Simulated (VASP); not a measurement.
Method: PBE GGA, VASP's PBE PAW potentials (set 64) (plane waves; VASP 6.6.1).

A VASP calculation is set up with these files.

**KPOINTS**
```
Automatic mesh
0
Gamma
7 7 5
0 0 0
```

### INCAR
```
SYSTEM = BaGaSnH
PREC = Accurate
ENCUT = 400
EDIFF = 1E-6
NELM = 100
ALGO = Normal
LREAL = .FALSE.
LASPH = .TRUE.
ISMEAR = 1
SIGMA = 0.1
GGA = PE
LMAXMIX = 4
LWAVE = .FALSE.
LCHARG = .FALSE.
IBRION = 2
ISIF = 3
NSW = 60
EDIFFG = -0.02
```

### POSCAR
```
BaGaSnH
1
    4.6152409366     0.0000000000     0.0000000000
   -2.3076204683     3.9969163628    -0.0000000000
   -0.0000000000    -0.0000000000     5.3609579691
Ba Ga Sn H
1 1 1 1
Direct
  0.3333330000   0.6666670000   0.0003562235
  1.0000000000   0.0000000000   0.4130477818
  0.6666670000   0.3333330000   0.5429422637
  0.0000000000   0.0000000000   0.0873537310
```

POTCAR, in this order: Ba_sv Ga_d Sn_d H (PBE.64 set). Program: vasp_std.

The run wrote:

File OSZICAR:
```
       N       E                     dE             d eps       ncg     rms          rms(c)
DAV:   1     0.298344520880E+03    0.29834E+03   -0.16366E+04  1472   0.188E+03
DAV:   2     0.194292826683E+02   -0.27892E+03   -0.27520E+03  1645   0.451E+02
DAV:   3    -0.130404262674E+02   -0.32470E+02   -0.32080E+02  1923   0.147E+02
DAV:   4    -0.144129795852E+02   -0.13726E+01   -0.13717E+01  2323   0.284E+01
DAV:   5    -0.144466562061E+02   -0.33677E-01   -0.33675E-01  2011   0.326E+00    0.514E+00
DAV:   6    -0.140950142847E+02    0.35164E+00   -0.50053E-01  2126   0.720E+00    0.285E+00
DAV:   7    -0.140289993565E+02    0.66015E-01   -0.72251E-01  1879   0.470E+00    0.682E-01
DAV:   8    -0.140310126028E+02   -0.20132E-02   -0.11001E-01  1675   0.229E+00    0.347E-01
DAV:   9    -0.140327539326E+02   -0.17413E-02   -0.10572E-02  1984   0.671E-01    0.852E-02
DAV:  10    -0.140329783602E+02   -0.22443E-03   -0.82001E-04  1991   0.211E-01    0.375E-02
DAV:  11    -0.140330367076E+02   -0.58347E-04   -0.13669E-04  1900   0.643E-02    0.162E-02
DAV:  12    -0.140330457379E+02   -0.90303E-05   -0.24443E-05  1918   0.380E-02    0.448E-03
DAV:  13    -0.140330453037E+02    0.43422E-06   -0.35559E-06  1636   0.119E-02
   1 F= -.14033045E+02 E0= -.14033077E+02  d E =-.140330E+02
       N       E                     dE             d eps       ncg     rms          rms(c)
DAV:   1    -0.140353242762E+02   -0.22785E-02   -0.66037E-02  1843   0.259E+00    0.263E-01
DAV:   2    -0.140339125590E+02    0.14117E-02   -0.46208E-03  1836   0.955E-01    0.135E-01
DAV:   3    -0.140333534143E+02    0.55914E-03   -0.12550E-03  2084   0.405E-01    0.286E-02
DAV:   4    -0.140333519897E+02    0.14246E-05   -0.16562E-04  1829   0.112E-01    0.132E-02
DAV:   5    -0.140333527066E+02   -0.71685E-06   -0.12328E-05  2093   0.349E-02    0.480E-03
DAV:   6    -0.140333533043E+02   -0.59777E-06   -0.12039E-06  1275   0.909E-03
   2 F= -.14033353E+02 E0= -.14033385E+02  d E =-.308001E-03
       N       E                     dE             d eps       ncg     rms          rms(c)
DAV:   1    -0.140338769102E+02   -0.52420E-03   -0.16030E-02  1843   0.128E+00    0.130E-01
DAV:   2    -0.140335333318E+02    0.34358E-03   -0.11214E-03  1829   0.471E-01    0.667E-02
DAV:   3    -0.140333976677E+02    0.13566E-03   -0.30474E-04  2068   0.201E-01    0.141E-02
DAV:   4    -0.140333985017E+02   -0.83402E-06   -0.41302E-05  1829   0.562E-02    0.653E-03
DAV:   5    -0.140333992320E+02   -0.73032E-06   -0.27118E-06  1503   0.174E-02
   3 F= -.14033399E+02 E0= -.14033431E+02  d E =-.353928E-03
       N       E                     dE             d eps       ncg     rms          rms(c)
DAV:   1    -0.140343658709E+02   -0.96737E-03   -0.29694E-02  1745   0.176E+00    0.169E-01
DAV:   2    -0.140337449113E+02    0.62096E-03   -0.23760E-03  1808   0.663E-01    0.833E-02
DAV:   3    -0.140335279980E+02    0.21691E-03   -0.54698E-04  2052   0.268E-01    0.212E-02
DAV:   4    -0.140335171887E+02    0.10809E-04   -0.72372E-05  1809   0.792E-02    0.939E-03
DAV:   5    -0.140335149533E+02    0.22353E-05   -0.58087E-06  2040   0.232E-02    0.373E-03
DAV:   6    -0.140335142869E+02    0.66645E-06   -0.71174E-07  1002   0.758E-03
   4 F= -.14033514E+02 E0= -.14033546E+02  d E =-.115055E-03
       N       E                     dE             d eps       ncg     rms          rms(c)
DAV:   1    -0.140351166490E+02   -0.16017E-02   -0.54075E-02  1731   0.237E+00    0.227E-01
DAV:   2    -0.140339842546E+02    0.11324E-02   -0.43240E-03  1808   0.891E-01    0.112E-01
DAV:   3    -0.140335886006E+02    0.39565E-03   -0.99218E-04  2067   0.359E-01    0.285E-02
DAV:   4    -0.140335706791E+02    0.17922E-04   -0.13059E-04  1809   0.106E-01    0.127E-02
DAV:   5    -0.140335673779E+02    0.33012E-05   -0.11014E-05  2255   0.316E-02    0.518E-03
DAV:   6    -0.140335664402E+02    0.93769E-06   -0.11467E-06  1149   0.914E-03
   5 F= -.14033566E+02 E0= -.14033599E+02  d E =-.167208E-03
       N       E                     dE             d eps       ncg     rms          rms(c)
DAV:   1    -0.140336487404E+02   -0.81363E-04   -0.19970E-02  1493   0.925E-01    0.523E-02
DAV:   2    -0.140336576442E+02   -0.89038E-05   -0.64594E-04  1897   0.237E-01    0.266E-02
DAV:   3    -0.140336428055E+02    0.14839E-04   -0.71123E-05  2300   0.713E-02    0.117E-02
DAV:   4    -0.140336412654E+02    0.15401E-05   -0.73810E-06  1844   0.215E-02    0.359E-03
DAV:   5    -0.140336409012E+02    0.36429E-06   -0.70150E-07   967   0.892E-03
   6 F= -.14033641E+02 E0= -.14033673E+02  d E =-.744610E-04
```

File OUTCAR:
```
------------------------ aborting loop because EDIFF is reached ----------------------------------------
  FORCE on cell =-STRESS in cart. coord.  units (eV):
  Direction    XX          YY          ZZ          XY          YZ          ZX
  --------------------------------------------------------------------------------------
  Total       -0.0019478     -0.0019478     -0.0155137      0.0000000      0.0000000      0.0000000
  in kB       -0.0315428     -0.0315428     -0.2512256      0.0000000      0.0000000      0.0000000
  external PRESSURE =      -0.1047704 kB  Pullay stress =       0.0000000 kB
  volume of cell :       98.94
      direct lattice vectors                 reciprocal lattice vectors
     4.604692106 -0.000000000  0.000000000     0.217169786  0.125383020  0.000000000
    -2.302346053  3.987780804 -0.000000000     0.000000000  0.250766040  0.000000000
     0.000000000 -0.000000000  5.388042553    -0.000000000  0.000000000  0.185596159
  FREE ENERGIE OF THE ION-ELECTRON SYSTEM (eV)
  ---------------------------------------------------
  free  energy   TOTEN  =       -14.0336409012 eV

  energy  without entropy=      -14.0337375393  energy(sigma->0) =      -14.03367311

 reached required accuracy - stopping structural energy minimisation
```
(Selected blocks of OUTCAR.)

**CONTCAR**
```
BaGaSnH
   1.00000000000000
     4.6046921057800549   -0.0000000000000000    0.0000000000000000
    -2.3023460528900275    3.9877808041227349   -0.0000000000000000
     0.0000000000000000   -0.0000000000000000    5.3880425529203313
  Ba              Ga              Sn              H
     1     1     1     1
Direct
     0.3333330000000032    0.6666669999999968    0.0001336408756537
     0.0000000000000000    0.0000000000000000    0.4133620114341874
     0.6666669999999968    0.3333330000000032    0.5418585824361760
     0.0000000000000000    0.0000000000000000    0.0883457652539840
```

The structure comes from a computed database's BaGaSnH entry (P3m1); how it stands against other phases isn't given here. This run relaxes it. Symmetry was kept, so distortions that lower it aren't found. The start is the result of an earlier pass.
